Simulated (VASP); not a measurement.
## NiGe: structure and properties in VASP

What structure does NiGe take at this level, and what are its properties? The steps: full relaxation (optB86b-vdW + U), second relaxation, single point with fields (optB86b-vdW + U), band structure (optB86b-vdW + U), density of states (optB86b-vdW + U), volume scan with optB86b-vdW + U and fit for optB86b-vdW + U. The start is a cell from a database of measured crystal structures.

Calculated with VASP 6.6.1; optB86b-vdW, DFT+U (Ni d 4 eV), spin-polarised from a ferromagnetic start; plane waves and PAW (Ni, Ge_d).

## 1. The structure

Before any relaxation, the start is as follows. It takes space group Pnma (No. 62, orthorhombic). The conventional cell has a = 5.381 Å, b = 3.428 Å, c = 5.811 Å, α = 90.00°, β = 90.00°, γ = 90.00°. Nearest to Ni lie 6 Ge at 2.33 to 2.49 Å. Nearest to Ge lie 6 Ni at 2.33 to 2.49 Å. Farther neighbours are not listed.

## 2. Full relaxation (optB86b-vdW + U)

The start need not lie at this functional's minimum. ISIF = 3 frees volume, shape and positions, and EDIFFG sets the threshold on forces and stress at which the search stops. optB86b-vdW pairs nonlocal correlation with a less repulsive exchange of B86b form. LUSE_VDW switches on a nonlocal correlation term for dispersion. A Hubbard U penalises fractional filling of the localised shell, which semilocal functionals favour.

The input, INCAR:

```
SYSTEM = NiGe
PREC = Accurate
ENCUT = 410
EDIFF = 1E-06
NELM = 100
ISMEAR = 0
SIGMA = 0.05
LREAL = .FALSE.
ALGO = Normal
GGA = MK
AGGAC = 0
LUSE_VDW = .TRUE.
PARAM1 = 0.1234
PARAM2 = 1
LASPH = .TRUE.
NBANDS = 66
ISPIN = 2
MAGMOM = 1 1 1 1 0 0 0 0
LDAU = .TRUE.
LDAUTYPE = 2
LDAUL = 2 -1
LDAUU = 4 0
LDAUJ = 0 0
LDAUPRINT = 1
LMAXMIX = 4
LORBIT = 11
LWAVE = .FALSE.
LCHARG = .FALSE.
KPAR = 4
IBRION = 2
NSW = 60
ISIF = 3
EDIFFG = -0.01
```

The input, POSCAR:

```
NiGe
1.0
    5.3810000000      0.0000000000      0.0000000000
    0.0000000000      3.4280000000      0.0000000000
    0.0000000000      0.0000000000      5.8110000000
Ni Ge
4 4
Direct
    0.9950000000      0.7500000000      0.1900000000
    0.0050000000      0.2500000000      0.8100000000
    0.5050000000      0.2500000000      0.6900000000
    0.4950000000      0.7500000000      0.3100000000
    0.8120000000      0.7500000000      0.5830000000
    0.1880000000      0.2500000000      0.4170000000
    0.6880000000      0.2500000000      0.0830000000
    0.3120000000      0.7500000000      0.9170000000
```

The input, KPOINTS:

```
Automatic mesh
0
Gamma
5 8 5
0 0 0
```

The projector-augmented-wave data sets are Ni and Ge_d (PBE family, release 64).

Command:

```console
$ mpirun -np 4 vasp_std
```

Output:

```text
[banner, memory and clock lines left out]
running    4 mpi-ranks, on    1 nodes
 distrk:  each k-point on    1 cores,    4 groups
 distr:  one band on    1 cores,    1 groups

 POSCAR found type information on POSCAR NiGe
 POSCAR found :  2 types and       8 ions
|                                                                             |
|               ----> ADVICE to this user running VASP <----                  |
|                                                                             |
|     You have switched on vdW-DFT.                                           |
|     This routine was written and supplied by Jiri Klimes. We recommend      |
|     that you carefully read and cite the following publications:            |
|       J. Klimes, D.R. Bowler, A. Michelides                                 |
|          J. Phys.: Cond Matt. 22 022201 (2010)                              |
|       J. Klimes, D.R. Bowler, A. Michelides                                 |
|          Phys. Rev. B. 83, 195131 (2011)                                    |
|     and references therein.                                                 |
|                                                                             |

|                                                                             |
|               ----> ADVICE to this user running VASP <----                  |
|                                                                             |
|     You enforced a specific xc type in the INCAR file but a different       |
|     [... a line on the potential file left out ...]
|     I HOPE YOU KNOW WHAT YOU ARE DOING!                                     |
|                                                                             |

 LDA part: xc-table for (Slater+PW92), standard interpolation
 POSCAR, INCAR and KPOINTS ok, starting setup
 FFT: planning ... GRIDC
 FFT: planning ... GRID_SOFT
 FFT: planning ... GRID
 WAVECAR not read
 entering main loop
       N       E                     dE             d eps       ncg     rms          rms(c)
DAV:   1     0.949409182389E+03    0.94941E+03   -0.33543E+04 14532   0.340E+03
DAV:   2     0.182782988569E+03   -0.76663E+03   -0.71290E+03 11880   0.791E+02
DAV:   3     0.206334249801E+01   -0.18072E+03   -0.17336E+03 12028   0.223E+02
DAV:   4    -0.106416044758E+02   -0.12705E+02   -0.12599E+02 13348   0.693E+01
DAV:   5    -0.109202739817E+02   -0.27867E+00   -0.27851E+00 13102   0.118E+01    0.182E+01
DAV:   6    -0.139819812426E+02   -0.30617E+01   -0.24440E+01 15290   0.536E+01    0.187E+01
DAV:   7    -0.950572722957E+01    0.44763E+01   -0.10793E+01 13326   0.385E+01    0.403E+00
DAV:   8    -0.958026023597E+01   -0.74533E-01   -0.86544E-01 14624   0.592E+00    0.256E+00
DAV:   9    -0.955450815142E+01    0.25752E-01   -0.19941E-01 13016   0.386E+00    0.699E-01
DAV:  10    -0.955835169190E+01   -0.38435E-02   -0.20150E-02 13950   0.124E+00    0.337E-01
DAV:  11    -0.955996290112E+01   -0.16112E-02   -0.51754E-03 14922   0.621E-01    0.145E-01
DAV:  12    -0.956040693715E+01   -0.44404E-03   -0.20490E-03 12682   0.411E-01    0.587E-02
DAV:  13    -0.956048032801E+01   -0.73391E-04   -0.22233E-04 14308   0.951E-02    0.379E-02
DAV:  14    -0.956048814524E+01   -0.78172E-05   -0.42100E-05 11578   0.410E-02    0.140E-02
DAV:  15    -0.956049048562E+01   -0.23404E-05   -0.66134E-06 11246   0.159E-02    0.457E-03
DAV:  16    -0.956049107791E+01   -0.59229E-06   -0.22215E-06  8740   0.947E-03
   1 F= -.95604911E+01 E0= -.95587162E+01  d E =-.956049E+01  mag=    -0.0002
 curvature:   0.00 expect dE= 0.000E+00 dE for cont linesearch  0.000E+00
 trial: gam= 0.00000 g(F)=  0.177E-01 g(S)=  0.197E+00 ort = 0.000E+00 (trialstep = 0.100E+01)
 search vector abs. value=  0.215E+00
 bond charge predicted
       N       E                     dE             d eps       ncg     rms          rms(c)
DAV:   1    -0.150650879601E+02   -0.55046E+01   -0.53999E+01 14300   0.766E+01    0.200E+01
DAV:   2    -0.158854453670E+02   -0.82036E+00   -0.33714E+01 13586   0.715E+01    0.187E+01
DAV:   3    -0.995426819680E+01    0.59312E+01   -0.14745E+01 13190   0.464E+01    0.459E+00
DAV:   4    -0.968755059721E+01    0.26672E+00   -0.13157E+00 13958   0.622E+00    0.267E+00
DAV:   5    -0.959801696042E+01    0.89534E-01   -0.19473E-01 14680   0.475E+00    0.106E+00
DAV:   6    -0.959375689424E+01    0.42601E-02   -0.54202E-02 13710   0.221E+00    0.166E-01
DAV:   7    -0.959288386633E+01    0.87303E-03   -0.53982E-03 13644   0.692E-01    0.134E-01
DAV:   8    -0.959285098082E+01    0.32886E-04   -0.42273E-04 13484   0.211E-01    0.307E-02
DAV:   9    -0.959285551569E+01   -0.45349E-05   -0.96732E-05 12076   0.627E-02    0.119E-02
DAV:  10    -0.959285653847E+01   -0.10228E-05   -0.77955E-06 14190   0.189E-02    0.499E-03
DAV:  11    -0.959285701233E+01   -0.47386E-06   -0.49672E-07  6470   0.504E-03
   2 F= -.95928570E+01 E0= -.95912171E+01  d E =-.323659E-01  mag=     0.0000
[... from here on, the cycles between the ionic steps are left out ...]
   3 F= -.96255726E+01 E0= -.96238872E+01  d E =-.650815E-01  mag=    -0.0000
   4 F= -.96340321E+01 E0= -.96323787E+01  d E =-.845948E-02  mag=     0.0000
   5 F= -.96393053E+01 E0= -.96377776E+01  d E =-.137327E-01  mag=    -0.0000
   6 F= -.96436372E+01 E0= -.96420874E+01  d E =-.433185E-02  mag=     0.0000
   7 F= -.96470090E+01 E0= -.96462609E+01  d E =-.770367E-02  mag=     0.0000
   8 F= -.96473275E+01 E0= -.96462839E+01  d E =-.802220E-02  mag=     0.0000
   9 F= -.96473011E+01 E0= -.96467874E+01  d E =0.263590E-04  mag=     0.0000
  10 F= -.96486952E+01 E0= -.96480358E+01  d E =-.136774E-02  mag=    -0.0000
  11 F= -.96486850E+01 E0= -.96479955E+01  d E =-.135748E-02  mag=     0.0000
  12 F= -.96486919E+01 E0= -.96480131E+01  d E =-.136435E-02  mag=     0.0000
  13 F= -.96491594E+01 E0= -.96485818E+01  d E =-.467511E-03  mag=     0.0000
  14 F= -.96491615E+01 E0= -.96485850E+01  d E =-.469690E-03  mag=    -0.0000
  15 F= -.96492219E+01 E0= -.96486790E+01  d E =-.603994E-04  mag=    -0.0000
  16 F= -.96492391E+01 E0= -.96486835E+01  d E =-.775648E-04  mag=    -0.0000
  17 F= -.96493797E+01 E0= -.96488305E+01  d E =-.140578E-03  mag=     0.0000
  18 F= -.96495397E+01 E0= -.96489999E+01  d E =-.300621E-03  mag=    -0.0000
 curvature:  -2.01 expect dE=-0.179E-03 dE for cont linesearch -0.638E-06
 trial: gam= 0.21618 g(F)=  0.278E-04 g(S)=  0.614E-04 ort = 0.128E-04 (trialstep = 0.901E+00)
 search vector abs. value=  0.119E-03
 bond charge predicted
       N       E                     dE             d eps       ncg     rms          rms(c)
DAV:   1    -0.964988015182E+01   -0.34035E-03   -0.13351E-02 14160   0.578E-01    0.125E-01
DAV:   2    -0.964977931701E+01    0.10083E-03   -0.10337E-03 13060   0.416E-01    0.978E-02
DAV:   3    -0.964967111341E+01    0.10820E-03   -0.41098E-04 13316   0.245E-01    0.602E-02
DAV:   4    -0.964960679652E+01    0.64317E-04   -0.96823E-05 18766   0.120E-01    0.602E-03
DAV:   5    -0.964960920368E+01   -0.24072E-05   -0.26418E-05 12538   0.367E-02    0.420E-03
DAV:   6    -0.964960917586E+01    0.27820E-07   -0.82629E-07  6708   0.844E-03
  19 F= -.96496092E+01 E0= -.96490769E+01  d E =-.694408E-04  mag=     0.0000
 trial-energy change:   -0.000069  1 .order   -0.000067   -0.000083   -0.000052
 step:   2.3912(harm=  2.3912)  dis= 0.00156  next Energy=    -9.649650 (dE=-0.110E-03)
 reached required accuracy - stopping structural energy minimisation
```

Elapsed: 15 min, on 4 MPI ranks of Intel Xeon 6975P-C (Granite Rapids), shared host; peak memory 2.6 GiB; 58 min of CPU time.

The logs omit lines about the potential files and the build; timing stands in the text.

[end of part 1 of 9]

[Lines on the potential files, build, host, timing and source positions are cut from VASP's logs without a mark.]

[Logs are printed without paths, hosts, clocks, repeated set-up lines and the standing remarks that a program may print on its own settings, such as how far it seeks lower states.]

[Hosts, paths, dates, database ids (printed as entryN), source tags and the programs' standing remarks are cut or masked in the printed files.]

[A measured line is paired with the nearest computed mode of its activity, which favours agreement.]

[In band tables of VASP the shares of atoms and orbitals are scaled to a sum of 1 inside the atoms' spheres.]
